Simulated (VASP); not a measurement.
These are PBEsol GGA, VASP's PBE PAW potentials (set 64) (plane waves; VASP) values and carry that method's errors.

The input files of a VASP run:

POSCAR:
```
Mg2Sn
1
    0.0000000000     3.0894612531     3.0894612531
    3.0894612531     0.0000000000     3.0894612531
    3.0894612531     3.0894612531     0.0000000000
Mg Sn
2 1
Direct
  0.2500000000   0.2500000000   0.2500000000
  0.7500000000   0.7500000000   0.7500000000
  0.0000000000   0.0000000000   0.0000000000
```

### KPOINTS
```
Automatic mesh
0
Gamma
9 9 9
0 0 0
```

### INCAR
```
# general
SYSTEM =Mg2Sn
PREC   =Accurate
ENCUT  =500   # plane-wave cut-off (eV)
LREAL  =.FALSE.   # projection in real space or not
LASPH  =.TRUE.   # aspherical one-centre terms

# electronic loop
EDIFF  =1E-6   # SCF stop (eV)
NELM   =100   # most electronic steps
ALGO   =Normal   # blocked Davidson
LMAXMIX=4   # l cut-off of mixed one-centre charges

# smearing
ISMEAR =1
SIGMA  =0.1   # width (eV)

# functional
GGA    =PS

# ions
IBRION =2   # conjugate gradients
NSW    =40
ISIF   =3   # ions, shape and volume
EDIFFG =-0.02
PSTRESS=300   # kbar

# output
LWAVE  =.FALSE.
LCHARG =.FALSE.
```

POTCAR, in this order: Mg Sn_d (PBE.64 set). Program: vasp_std.

Problem. What will the output report for the number of irreducible k-points (NKPTS), largest plane-wave count, number of space-group operations, FFT grid (NGX, NGY, NGZ)?

Solution. 
```
Item                                           Value
--------------------------------------  ------------
number of irreducible k-points (NKPTS)            35
largest plane-wave count                        1516
number of space-group operations                  48
FFT grid (NGX, NGY, NGZ)                32 × 32 × 32
```

The compound is Mg2Sn in the antifluorite structure. This run relaxes it under an external pressure of 30 GPa. Symmetry was kept, so distortions that lower it aren't found.
